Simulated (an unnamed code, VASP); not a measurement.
**ZnSe: VASP beside the unnamed code**

Wanted: the spread between two codes on one cell, functional and k mesh. The cell is generated by rule, not measured, and may not be a known phase. The structure shown is the end of the unnamed-code relaxation below.

Method: plane waves, with VASP 6.6.1 beside it; LDA, in the unnamed code.

## Step 1: The structure

It takes space group I-4m2 (No. 119, tetragonal). Conventional cell: a = 4.002 Å, b = 4.002 Å, c = 5.453 Å, α = 90.00°, β = 90.00°, γ = 90.00°. Zn has 4 Se at 2.42 Å nearest. Se has 4 Zn at 2.42 Å nearest. Farther neighbours and most contacts between anions are not listed.

Coordinates:

```cif
data_structure
_symmetry_space_group_name_H-M 'P 1'
_symmetry_Int_Tables_number 1
_cell_length_a 4.0020
_cell_length_b 4.0020
_cell_length_c 5.4534
_cell_angle_alpha 90.000
_cell_angle_beta 90.000
_cell_angle_gamma 90.000
_cell_volume 87.34
loop_
_atom_site_label
_atom_site_type_symbol
_atom_site_fract_x
_atom_site_fract_y
_atom_site_fract_z
_atom_site_occupancy
Zn1 Zn 0.00000 0.00000 0.00000 1
Zn2 Zn 0.50000 0.50000 0.50000 1
Se3 Se 0.50000 0.00000 0.25000 1
Se4 Se 0.00000 0.50000 0.75000 1
```

## Step 2: unnamed code: relaxation, LDA

The unnamed code runs on its default PAW (the set named soft_2) files.

This run makes the geometry at which the two programs are then compared.

Contents of input.yaml:

```yaml
crystal:
  lattice:
    - [4.002, 0.0, 0.0]
    - [0.0, 4.002, 0.0]
    - [0.0, 0.0, 5.7962221264]
  atoms:
    - { symbol: Zn, position: [0.0, 0.0, 0.0] }
    - { symbol: Se, position: [0.5, 0.0, 0.25] }
    - { symbol: Zn, position: [0.5, 0.5, 0.5] }
    - { symbol: Se, position: [0.0, 0.5, 0.75] }
kpoints:
  mp_grid: { grid: [6, 6, 4] }
scf:
  occupations: { method: fixed }
  max_iter: 120
hamiltonian:
  xc: lda
output: {}
relax:
  f_tol: 0.01
  max_steps: 40
  cell: { fix: [a, b, angles] }
```

Started as:

```console
$ dft run input.yaml --threads 4 --pin off --max-ram 8192MiB --backend cpu --events-out ev --progress --plain --runs-dir out
```

Numbers of over 12 decimals in the logs are rounded to 6 here.

The program printed:

```text
Engine: dft, aarch64-unknown-linux-gnu
Pseudopotentials: kind: paw
Pseudopotential: Zn, paw, valence charge 12, recommended cutoff 420 eV (normal), Zn.paw
Pseudopotential: Se, paw, valence charge 16, recommended cutoff 420 eV (normal), Se.paw
Functional definition: SPW92
  exchange = slater_x
  correlation = pw_c
Crystal: 4 atoms, lattice volume = 92.832 Å³
Basis set: ecut = 420 eV, 1835 PW (Γ)
Bands: 34, of which v1, the nominal top of the filled ones, is band 28 counted from 1 (27 counted from 0)
Symmetry: 16 space group operations
Space group: I-4m2 (ITA 119), of the structure as read, at distance tolerance 4.5e-5 Å
k-points: 30 of 144 (time reversal used)
Non-local potential: Zn, projectors of the file, l = 0: 2, l = 1: 2, l = 2: 3, l = 3: 1
Non-local potential: Se, projectors of the file, l = 0: 2, l = 1: 2, l = 2: 3, l = 3: 1
PAW form: soft (Blöchl's): semilocal exchange-correlation on the pseudo side does not see the compensation charge
PAW frozen core: Zn, regenerated for the run's functional, and the local potential with it (the file was generated under x = pbe(κ = 0.804, μ = 0.219515), c = pbe(β = 0.066725))
PAW frozen core: Se, regenerated for the run's functional, and the local potential with it (the file was generated under x = pbe(κ = 0.804, μ = 0.219515), c = pbe(β = 0.066725))
PAW one-centre angular grid: Zn, 590 points (default); XC on 64 Gauss nodes
PAW one-centre angular grid: Se, 590 points (default); XC on 64 Gauss nodes
Initial density: superposition of atomic densities (neutral atoms: chi_scale 0, normalization atom), corrected by the library's trained network
Initial wavefunctions: pseudopotential atomic-orbital guess
Functional: x = slater, c = lda
SCF iter   1: F=—  HF=-17261.600076 eV  |F-HF|=—  |Δ(HF+E_count)|=         —  Δρ=5.28e-3  dr2=1.60e-2  ethr=1.77e-3  ⟨swp⟩=4.9  Hψ=3767  notcnv=0  defer=108
preconditioner: auto → Resta (q_TF=auto, 2.508 Å⁻¹)  ε∞=5.4  [insulator: Δε(μ)=0.882 eV  Ē_g=10.995 eV  n_scr=28 (ndim 8)  ℏωp=23.1 eV  f_vac=0.124  ε∞_Penn≈5.4]
SCF iter   2: F=—  HF=-17261.595962 eV  |F-HF|=—  |Δ(HF+E_count)|=   4.11e-3  Δρ=2.47e-3  dr2=4.70e-3  ethr=2.86e-5  ⟨swp⟩=2.0  Hψ=1800  notcnv=0  defer=120
SCF iter   3: F=—  HF=-17261.595339 eV  |F-HF|=—  |Δ(HF+E_count)|=   6.24e-4  Δρ=1.66e-3  dr2=1.30e-3  ethr=8.38e-6  ⟨swp⟩=2.0  Hψ=1504  notcnv=0  defer=90
automatic band count: iteration 3 solves 33 bands in place of 34: the levels show a gap, and the empty bands left out lie too high to hold charge; the band table lists the bands solved (type scf.n_extra_bands for more)
SCF iter   4: F=—  HF=-17261.594893 eV  |F-HF|=—  |Δ(HF+E_count)|=   4.46e-4  Δρ=3.07e-4  dr2=8.21e-5  ethr=2.32e-6  ⟨swp⟩=2.0  Hψ=1504  notcnv=0  defer=88
SCF iter   5: F=—  HF=-17261.594899 eV  |F-HF|=—  |Δ(HF+E_count)|=   6.53e-6  Δρ=1.17e-4  dr2=1.46e-5  ethr=1.47e-7  ⟨swp⟩=2.0  Hψ=1248  notcnv=0  defer=26
SCF iter   6: F=—  HF=-17261.594906 eV  |F-HF|=—  |Δ(HF+E_count)|=   6.42e-6  Δρ=1.93e-5  dr2=5.02e-7  ethr=2.61e-8  ⟨swp⟩=2.0  Hψ=1120  notcnv=0  defer=26
SCF iter   7: F=-17261.594906 eV  HF=-17261.594906 eV  |F-HF|=7.65e-9  |Δ(HF+E_count)|=   2.42e-7  Δρ=4.59e-6  dr2=2.04e-8  ethr=1.79e-10  ⟨swp⟩=4.0  Hψ=3616  notcnv=0
SCF 1 converged in 7 iterations: F = -17261.594906 eV  dr2 = 2.04e-8
  greatest PAW one-centre occupation: 1.000 electrons in one spin orbital (limit 2), on the Se atom at site 3 (counted from 0), in its partial waves of l = 2
relax step   1: F+E_penalty+E_count = -17261.59490607 eV  Δ(F+E_penalty+E_count) = +0.000e0 eV  max|allowed force component| = 9.931e-17 eV/Å  Δτ_max = 0.0000 Å  P = -4.444 GPa  Ω = 92.832 Å³  fix = [a, b, alpha, beta, gamma]  reactions: a -4.095, b -4.095 GPa  (7 SCF iters, dr2 threshold 1.00e-7 eV, accepted)
[...]
relax step   2: F+E_penalty+E_count = -17261.68081845 eV  Δ(F+E_penalty+E_count) = -8.591e-2 eV  max|allowed force component| = 4.857e-17 eV/Å  Δτ_max = 0.0000 Å  P = -1.846 GPa  Ω = 88.675 Å³  energy of the carried Pulay correction = +1.058e-3 eV  fix = [a, b, alpha, beta, gamma]  reactions: a -2.108, b -2.108 GPa  (6 SCF iters, dr2 threshold 4.00e-7 eV, accepted)
[...]
relax step   3: F+E_penalty+E_count = -17261.68669901 eV  Δ(F+E_penalty+E_count) = -5.881e-3 eV  max|allowed force component| = 3.816e-17 eV/Å  Δτ_max = 0.0000 Å  P = -0.795 GPa  Ω = 87.237 Å³  energy of the carried Pulay correction = +1.435e-3 eV  fix = [a, b, alpha, beta, gamma]  reactions: a -1.244, b -1.244 GPa  (6 SCF iters, dr2 threshold 4.00e-7 eV, accepted)
[...]
relax step   4: F+E_penalty+E_count = -17261.68670449 eV  Δ(F+E_penalty+E_count) = -5.480e-6 eV  max|allowed force component| = 6.765e-17 eV/Å  Δτ_max = 0.0000 Å  P = -0.874 GPa  Ω = 87.341 Å³  energy of the carried Pulay correction = +1.408e-3 eV  fix = [a, b, alpha, beta, gamma]  reactions: a -1.310, b -1.310 GPa  (4 SCF iters, dr2 threshold 2.66e-8 eV, accepted)
[...]
relax step   5: F+E_penalty+E_count = -17261.68543526 eV  Δ(F+E_penalty+E_count) = +1.269e-3 eV  max|allowed force component| = 7.980e-17 eV/Å  Δτ_max = 0.0000 Å  P = -0.877 GPa  Ω = 87.341 Å³  fix = [a, b, alpha, beta, gamma]  reactions: a -1.309, b -1.309 GPa  stress off target by 1.11e-2 GPa on what of the cell is left free  SCF on the basis re-selected at this cell (its energy is not comparable with the rows above)  (7 SCF iters)
basis re-selected at this cell: Δ(F+E_penalty+E_count) = +1.269e-3 eV, ΔP = -0.003 GPa vs the last step (what re-selecting the basis moved, of the pressure what is left beyond the Pulay correction that the steps carried, after the strain that the cell walked since its last selection, with what the two solves' SCF thresholds leave and, on support functions, any second-order correction that the steps lacked; it is no m [...]
SCF converged after 7 iterations
Free energy (F): -17261.685435 eV
Harris-Foulkes:  -17261.685435 eV  (|F-HF|=3.64e-12)
Internal energy: -17261.685435 eV  (E = F + TS)
E sigma→0 (E₀):  -17261.685435 eV
Fermi energy:    7.119234 eV
--- Per-component energies (eV) ---
  E_band       = -762.542434
  E_kinetic    = 503.627617
  E_local      = -8680.557918  (includes V_loc(G=0)·N_el)
  E_nonlocal   = 54.918719
  E_hartree    = 4016.568517
  E_xc         = -479.163487
  E_vxc        = -305.264775  (∫ρ·V_xc dr)
  E_paw        = -7166.132207  (= ΣΔE_a)
  E_vpaw       = -368.401489  (= ΣTr[D̂ρ^β])
  E_aug_tail   = -0.001875  (compensation charges beyond the density's cutoff)
  E_ewald      = -5518.493808
  E_core_change = 7.549007  (= ΣΔE_core)
  E_smearing   = -0.000000  (= −TS)
  E_closure    = 0.000000  (closes the sum)
  Σ components = -17261.685435   (vs F -17261.685435, Δ=0.00e0)
--- Forces (eV/Å), atoms counted from 1 ---
  atom   1  Zn    -0.00000000     0.00000000     0.00000000
  atom   2  Se     0.00000000    -0.00000000     0.00000000
  atom   3  Zn    -0.00000000     0.00000000     0.00000000
  atom   4  Se     0.00000000    -0.00000000    -0.00000000
  max |Σ_I F_I| component: 1.87e-16 eV/Å
--- Stress (GPa, compression-positive) ---
       -1.309381       0.000000       0.000000
        0.000000      -1.309381       0.000000
        0.000000       0.000000      -0.011079
  P = ⅓ Tr σ = -0.8766 GPa (-8.766 kbar)
--- Relaxed structure (4 steps of the walk, 4 accepted, 1 SCFs on fresh bases) ---
  F+E_penalty+E_count = -17261.68543526 eV   max|allowed force component| = 7.980e-17 eV/Å   (the final SCF, on the basis selected at the relaxed cell)
  cell:  # Å, volume = 87.3411 Å³
    - [4.002, 0, 0]
    - [0, 4.002, 0]
    - [0, 0, 5.453362]
  atoms:
    - { symbol: Zn, position: [0, 0, 0] }
    - { symbol: Se, position: [0.5, 0, 0.25] }
    - { symbol: Zn, position: [0.5, 0.5, 0.5] }
    - { symbol: Se, position: [0, 0.5, 0.75] }
```

Wall time 7.7 s (4 threads of Arm Neoverse V2, shared host); peak memory 0.38 GiB.

## Step 3: VASP: single point, LDA

The same cell, functional (in two slightly different forms) and mesh now go to VASP, with its own data sets.

Lines of VASP's logs that name or quote its potential files are left out.

Contents of INCAR:

```
SYSTEM = ZnSe
PREC = Accurate
ENCUT = 500
EDIFF = 1E-06
NELM = 120
ISMEAR = 0
SIGMA = 0.01
LREAL = .FALSE.
ALGO = Normal
GGA = CA
NBANDS = 24
LORBIT = 11
LWAVE = .FALSE.
LCHARG = .FALSE.
ISIF = 2
LASPH = .TRUE.
GGA_COMPAT = .FALSE.
EFERMI = MIDGAP
```

Contents of POSCAR:

```
ZnSe
1.0
    4.0020000000      0.0000000000      0.0000000000
    0.0000000000      4.0020000000      0.0000000000
    0.0000000000      0.0000000000      5.4533615749
Zn Se
2 2
Direct
    0.0000000000      0.0000000000      0.0000000000
    0.5000000000      0.5000000000      0.5000000000
    0.5000000000      0.0000000000      0.2500000000
    0.0000000000      0.5000000000      0.7500000000
```

Contents of KPOINTS:

```
Automatic mesh
0
Gamma
6 6 4
0 0 0
```

The projector-augmented-wave data sets are Zn and Se (LDA family, release 64).

Started as:

```console
$ mpirun -np 1 vasp_std
```

The program printed:

```text
[banner, memory and clock lines left out]
running    1 mpi-ranks, on    1 nodes
 distrk:  each k-point on    1 cores,    1 groups
 distr:  one band on    1 cores,    1 groups

 POSCAR found type information on POSCAR ZnSe
 POSCAR found :  2 types and       4 ions
 LDA part: xc-table for (Slater(with rela. corr.)+CA(PZ))
 , standard interpolation
 POSCAR, INCAR and KPOINTS ok, starting setup
 FFT: planning ... GRIDC
 FFT: planning ... GRID_SOFT
 FFT: planning ... GRID
 WAVECAR not read
 entering main loop
       N       E                     dE             d eps       ncg     rms          rms(c)
DAV:   1     0.220718403921E+03    0.22072E+03   -0.16971E+04  1440   0.171E+03
DAV:   2     0.366722844491E+01   -0.21705E+03   -0.21060E+03  1552   0.343E+02
DAV:   3    -0.150506273723E+02   -0.18718E+02   -0.18639E+02  1776   0.103E+02
DAV:   4    -0.153520808744E+02   -0.30145E+00   -0.30135E+00  1632   0.137E+01
DAV:   5    -0.153543925075E+02   -0.23116E-02   -0.23115E-02  1768   0.110E+00    0.731E+00
DAV:   6    -0.147703713151E+02    0.58402E+00   -0.14641E+00  1992   0.338E+01    0.548E+00
DAV:   7    -0.147400589666E+02    0.30312E-01   -0.80425E-01  1568   0.575E+00    0.209E+00
DAV:   8    -0.147324724219E+02    0.75865E-02   -0.15616E-02  1696   0.145E+00    0.612E-01
DAV:   9    -0.147311394449E+02    0.13330E-02   -0.50408E-03  1976   0.112E+00    0.105E-01
DAV:  10    -0.147311435579E+02   -0.41129E-05   -0.29105E-04  1848   0.269E-01    0.544E-02
DAV:  11    -0.147311578011E+02   -0.14243E-04   -0.62603E-05  1664   0.687E-02    0.709E-03
DAV:  12    -0.147311564247E+02    0.13764E-05   -0.13525E-05  2008   0.744E-02    0.265E-03
DAV:  13    -0.147311564312E+02   -0.64415E-08   -0.12668E-06   920   0.183E-02
   1 F= -.14731156E+02 E0= -.14731156E+02  d E =0.000000E+00
```

OUTCAR, selected parts (step 3):

```text
ion  position               nearest neighbor table
   1  0.000  0.000  0.000-   3 2.42   4 2.42   4 2.42   3 2.42
   2  0.500  0.500  0.500-   3 2.42   4 2.42   3 2.42   4 2.42
   3  0.500  0.000  0.250-   1 2.42   2 2.42   2 2.42   1 2.42
   4  0.000  0.500  0.750-   1 2.42   2 2.42   1 2.42   2 2.42

  LATTYP: Found a simple tetragonal cell.
 ALAT       =     4.0020000000
 C/A-ratio  =     1.3626590642

 Subroutine GETGRP returns: Found  8 space group operations
 (whereof  8 operations were pure point group operations)

The static configuration has the point symmetry D_2d.

 Found     30 irreducible k-points:

   k-points           NKPTS =     30   k-points in BZ     NKDIM =     30   number of bands    NBANDS=     24

   dimension x,y,z NGX =    30 NGY =   30 NGZ =   40
   dimension x,y,z NGXF=    60 NGYF=   60 NGZF=   80

   ENCUT  =  500.0 eV  36.75 Ry    6.06 a.u.   7.30  7.30  9.94*2*pi/ulx,y,z

   NELECT =      36.0000    total number of electrons

 k-points in reciprocal lattice and weights: Automatic mesh
   0.00000000  0.00000000  0.00000000       0.007
   0.16666667  0.00000000  0.00000000       0.028
   0.33333333  0.00000000  0.00000000       0.028
   0.50000000  0.00000000  0.00000000       0.014
   0.16666667  0.16666667  0.00000000       0.028
   0.33333333  0.16666667  0.00000000       0.056
   0.50000000  0.16666667  0.00000000       0.028
   0.33333333  0.33333333  0.00000000       0.028
   0.50000000  0.33333333  0.00000000       0.028
[...]
0.50000000  0.33333333  0.50000000       0.028
   0.50000000  0.50000000  0.50000000       0.007

 average (electrostatic) potential at core
       1 -37.9373       2 -37.9373       3 -61.8896       4 -61.8896

 E-fermi :   2.5391

 k-point     1 :       0.0000    0.0000    0.0000
  band No.  band energies     occupation
    ...
     14      -0.6116      2.00000
     15      -0.6116      2.00000
     16       1.8342      2.00000
     17       1.8342      2.00000
     18       1.9660      2.00000
     19       3.1123      0.00000
     20       4.4816      0.00000
     21       4.9596      0.00000
     22       7.5665      0.00000
     23       7.5819      0.00000
    ...

 k-point     2 :       0.1667    0.0000    0.0000
  band No.  band energies     occupation
    ...
     14      -1.1744      2.00000
     15      -0.4173      2.00000
     16       0.3984      2.00000
     17       1.4971      2.00000
     18       1.7283      2.00000
     19       4.3312      0.00000
     20       4.8568      0.00000
     21       6.0777      0.00000
     22       7.4010      0.00000
     23       7.7699      0.00000
    ...

 k-point     3 :       0.3333    0.0000    0.0000
  band No.  band energies     occupation
    ...
     14      -1.4406      2.00000
     15      -1.2599      2.00000
     16       0.1010      2.00000
     17       0.3840      2.00000
     18       1.3728      2.00000
     19       5.3874      0.00000
     20       5.4548      0.00000
     21       7.6764      0.00000
     22       8.1318      0.00000
     23       8.2912      0.00000
    ...

  Total       -0.5227707     -0.5227707      0.1737881      0.0000000      0.0000000      0.0000000
  in kB       -9.5896637     -9.5896637      3.1879546      0.0000000      0.0000000      0.0000000
  external PRESSURE =      -5.3304576 kB  Pullay stress =       0.0000000 kB

  energy-cutoff  :      500.00
  volume of cell :       87.34
      direct lattice vectors                 reciprocal lattice vectors
     4.002000000  0.000000000  0.000000000     0.249875062  0.000000000  0.000000000
     0.000000000  4.002000000  0.000000000     0.000000000  0.249875062  0.000000000
     0.000000000  0.000000000  5.453361575     0.000000000  0.000000000  0.183373133

 POSITION                                       TOTAL-FORCE (eV/Angst)
 -----------------------------------------------------------------------------------
      0.00000      0.00000      0.00000        -0.000000     -0.000000      0.000000
      2.00100      2.00100      2.72668         0.000000      0.000000      0.000000
      2.00100      0.00000      1.36334        -0.000000     -0.000000      0.000000
      0.00000      2.00100      4.09002        -0.000000     -0.000000     -0.000000
 -----------------------------------------------------------------------------------
    total drift:                                0.000000      0.000000      0.000000

  FREE ENERGIE OF THE ION-ELECTRON SYSTEM (eV)
  ---------------------------------------------------
  free  energy   TOTEN  =       -14.7311564312 eV

  energy  without entropy=      -14.7311564312  energy(sigma->0) =      -14.73115643

 total charge
# of ion       s       p       d       tot
------------------------------------------
    1        0.555   0.487   9.788  10.830
    2        0.555   0.487   9.788  10.830
    3        1.440   2.435   0.034   3.909
    4        1.440   2.435   0.034   3.909
--------------------------------------------------
tot          3.991   5.843  19.644  29.478

[... 3 further parts left out ...]
```

The run ends at a pressure of -0.53 GPa.

## Step 4: Differences

Known differences besides the potentials themselves: the two LDA forms differ slightly; fixed occupations in the unnamed code, narrow Gaussian smearing in VASP; the data sets hold 56 valence electrons in the unnamed code (on its default PAW (the set named soft_2) files) and 36 in VASP; the cutoff is 420 eV in the unnamed code and 500 eV in VASP; VASP's log shows a relativistic correction to its local exchange, the unnamed code's none; the unnamed code's pressure holds a Pulay correction, VASP's none. Total energies have different zeros and are not compared.

Both answers:

| quantity | unnamed code | VASP | difference |
| --- | --- | --- | --- |
| pressure (GPa) | -0.88 | -0.53 | -0.34 |
| gap on the k mesh (eV) | 1.107 | 1.146 | -0.039 |

A gap on the mesh is an upper bound, since the band edges may lie between its points.

## Step 5: Results

| Item | Value |
| --- | --- |
| difference in gap on the k mesh (single point, LDA) | -0.039 eV |

**Reading.** The difference in gap on the k mesh is -0.039 eV (single point, LDA), within the 0.08 eV picked in this series as the mark of a large difference. The data sets hold unlike numbers of valence electrons (56 in the unnamed code and 36 in VASP), so part of the differences may come from the potentials. Such differences can come from data sets, numerical settings and the points named under the comparisons, not from the functional's error against experiment.

[Lines on the potential files, build, host, timing and source positions are cut from VASP's logs without a mark.]

[Logs are printed without paths, hosts, clocks, repeated set-up lines and the standing remarks that a program may print on its own settings, such as how far it seeks lower states.]

[Hosts, paths, dates, database ids (printed as entryN), source tags and the programs' standing remarks are cut or masked in the printed files.]

[VASP runs that did not converge can be left out without a line of their own.]
